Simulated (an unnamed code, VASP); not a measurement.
# Cross-check of H21C13 between VASP and the unnamed code, part 2 of 2

One calculation is typed for both programs; each brings its own data sets. How far apart do they land? Of the first pair: The structure shown is frame 60 of the unnamed code's trajectory.

VASP 6.6.1 and the unnamed code.

So far. Step 6 (VASP: single point, PBE with D3(BJ), pair 2): The run ends at a pressure of -1.59 GPa, with forces up to 5.0 eV/Å.

## Step 7: Comparison

Forces on 9 of the 204 atoms, those with the largest forces and the largest differences (eV/Å; atoms numbered as in POSCAR):

```csv
atom,"unnamed code x, y, z","VASP x, y, z"
C13,"-3.285, -2.563, -0.221","-3.281, -2.555, -0.221"
C20,"2.799, 0.783, 0.113","2.837, 0.796, 0.120"
C25,"2.522, 3.299, -0.603","2.518, 3.317, -0.597"
C37,"2.101, -2.713, -3.155","2.066, -2.722, -3.170"
C38,"-0.105, -0.618, -0.528","-0.073, -0.607, -0.545"
C46,"-4.023, -2.929, -0.076","-4.014, -2.926, -0.055"
C48,"-2.411, -3.272, 0.680","-2.416, -3.283, 0.673"
C62,"-3.530, 3.134, -0.531","-3.547, 3.147, -0.536"
C70,"-2.332, -3.502, 2.729","-2.337, -3.506, 2.742"
```

The forces differ by 13 meV/Å r.m.s., which is 1.3 % of the r.m.s. force of 1.004 eV/Å (both taken over all components).

## Step 8: unnamed code: dynamics, PBE with D3(BJ)

One frame of this run of dynamics is then solved in both programs, so the motion causes no difference.

The structure compared here is frame 180 of the unnamed code's trajectory.

This is the run of step 2 again, met here at its other cell.

## Step 9: VASP: single point, PBE with D3(BJ), pair 3

The same cell, functional and mesh now go to VASP, with its own data sets.

INCAR reads:

```
SYSTEM = H21C13
PREC = Accurate
ENCUT = 520
EDIFF = 1E-06
NELM = 120
ISMEAR = 0
SIGMA = 0.01
LREAL = Auto
ALGO = Normal
GGA = PE
IVDW = 12
NBANDS = 361
LORBIT = 11
LWAVE = .FALSE.
LCHARG = .FALSE.
ISIF = 2
LASPH = .TRUE.
GGA_COMPAT = .FALSE.
EFERMI = MIDGAP
```

POSCAR reads:

```
H21C13
1.0
   12.9683200000      0.0000000000      0.0000000000
    0.0000000000     12.9683200000      0.0000000000
    0.0000000000      0.0000000000     12.9683200000
C H
78 126
Direct
    0.8956749988      0.4282667300      0.9779986922
    0.9940470315      0.3781060307      0.0323326383
    0.9711512362      0.3004938188      0.1205399003
    0.9546726176      0.3332197231      0.2153093076
    0.9761711617      0.4358313182      0.2583526625
    0.8830133741      0.4953841361      0.3051975892
    0.8063958940      0.5317573903      0.2312944159
    0.7099377560      0.5067040295      0.2169594828
    0.6418024848      0.4201700760      0.2508728964
    0.5374404703      0.4467193900      0.2949572497
    0.4494491191      0.3606635247      0.2929986305
    0.3463671470      0.3601468810      0.2698422001
    0.2912790554      0.4406584662      0.2002495312
    0.2722095075      0.3828869121      0.0911220574
    0.3554508217      0.4105312022      0.0115589375
    0.3896341238      0.3536926911      0.9325571855
    0.3836811553      0.2400619355      0.9065784928
    0.4675856240      0.1825371367      0.9647278907
    0.5764046538      0.2253800030      0.9596308543
    0.6618359202      0.1929779648      0.0107569832
    0.6552275083      0.1124663796      0.0936590090
    0.7597823003      0.1154120194      0.1496955658
    0.7473365864      0.1364787420      0.2595324606
    0.8001730371      0.0959723387      0.3332737008
    0.8916575162      0.0207120120      0.3119448009
    0.8629568055      0.9111357524      0.3210978754
    0.4041695455      0.9257097296      0.7739938558
    0.5263673321      0.9496835365      0.7863547476
    0.5603655678      0.9754463184      0.6792707151
    0.5947956250      0.0662460519      0.6364047155
[... 168 atom lines left out ...]
    0.8033037433      0.8681772196      0.8429773479
    0.9454578542      0.8669819992      0.0241126067
    0.8168290110      0.8444193234      0.0329418151
    0.9358883803      0.6706497064      0.0239275403
    0.8389598653      0.6675575556      0.9317243868
    0.9653987564      0.7113797315      0.9004867246
```

KPOINTS reads:

```
Automatic mesh
0
Gamma
1 1 1
0 0 0
```

The projector-augmented-wave data sets are C and H (PBE family, release 64).

Started as:

```
export OMP_NUM_THREADS=3
mpirun -np 1 vasp_gam
```

What it wrote:

```text
[... set-up lines as in an earlier step ...]
 entering main loop
       N       E                     dE             d eps       ncg     rms          rms(c)
DAV:   1     0.273656994698E+04    0.27366E+04   -0.21211E+05   738   0.109E+03
DAV:   2    -0.884943737663E+03   -0.36215E+04   -0.34191E+04   907   0.253E+02
DAV:   3    -0.125722031614E+04   -0.37228E+03   -0.36871E+03   924   0.810E+01
DAV:   4    -0.126798072603E+04   -0.10760E+02   -0.10728E+02   900   0.158E+01
[...]
DAV:  17    -0.114891644869E+04    0.62515E-05   -0.21626E-05   892   0.935E-03    0.461E-03
DAV:  18    -0.114891644698E+04    0.17084E-05   -0.43097E-06   812   0.441E-03    0.254E-03
DAV:  19    -0.114891644645E+04    0.53050E-06   -0.85149E-07   604   0.235E-03
   1 F= -.11589502E+04 E0= -.11589502E+04  d E =0.000000E+00
```

From OUTCAR (step 9):

```text
  FREE ENERGIE OF THE ION-ELECTRON SYSTEM (eV)
  ---------------------------------------------------
  free  energy   TOTEN  =     -1158.9501624340 eV

  energy  without entropy=    -1158.9501624340  energy(sigma->0) =    -1158.95016243
```

The run ends at a pressure of 0.57 GPa, with forces up to 5.0 eV/Å.

## Step 10: Comparison

Forces on 10 of the 204 atoms, those with the largest forces and the largest differences (eV/Å; atoms numbered as in POSCAR):

```csv
atom,"unnamed code x, y, z","VASP x, y, z"
C12,"2.918, 3.897, -1.370","2.892, 3.884, -1.375"
C13,"2.820, -1.816, -1.333","2.805, -1.806, -1.324"
C14,"0.414, 4.439, -0.654","0.412, 4.422, -0.652"
C20,"-3.568, -0.652, 0.923","-3.538, -0.645, 0.921"
C24,"2.169, -1.972, 1.865","2.181, -1.978, 1.899"
C28,"-3.279, 0.161, -2.365","-3.279, 0.154, -2.352"
C35,"-0.636, -2.226, -3.262","-0.647, -2.205, -3.247"
C50,"-2.079, -2.381, -0.554","-2.058, -2.351, -0.549"
C63,"-0.910, -0.902, -1.608","-0.948, -0.907, -1.594"
H98,"-3.399, 0.623, 1.462","-3.404, 0.625, 1.464"
```

The forces differ by 13 meV/Å r.m.s., which is 1.2 % of the r.m.s. force of 1.044 eV/Å (both taken over all components).

## Step 11: What came out

| Property | Result |
| --- | --- |
| r.m.s. force difference (single point, PBE with D3(BJ), pair 1) | 1.2 % of the r.m.s. force |
| r.m.s. force difference (single point, PBE with D3(BJ), pair 2) | 1.3 % of the r.m.s. force |
| r.m.s. force difference (single point, PBE with D3(BJ), pair 3) | 1.2 % of the r.m.s. force |

What this shows: The r.m.s. force difference is 1.3 % of the r.m.s. force (single point, PBE with D3(BJ), pair 2), within the 3 % picked in this series as the mark of a large difference. Such differences can come from data sets, numerical settings and the points named under the comparisons, not from the functional's error against experiment.

[Lines on the potential files, build, host, timing and source positions are cut from VASP's logs without a mark.]

[Logs are printed without paths, hosts, clocks, repeated set-up lines and the standing remarks that a program may print on its own settings, such as how far it seeks lower states.]

[Hosts, paths, dates, database ids (printed as entryN), source tags and the programs' standing remarks are cut or masked in the printed files.]

[VASP runs that did not converge can be left out without a line of their own.]
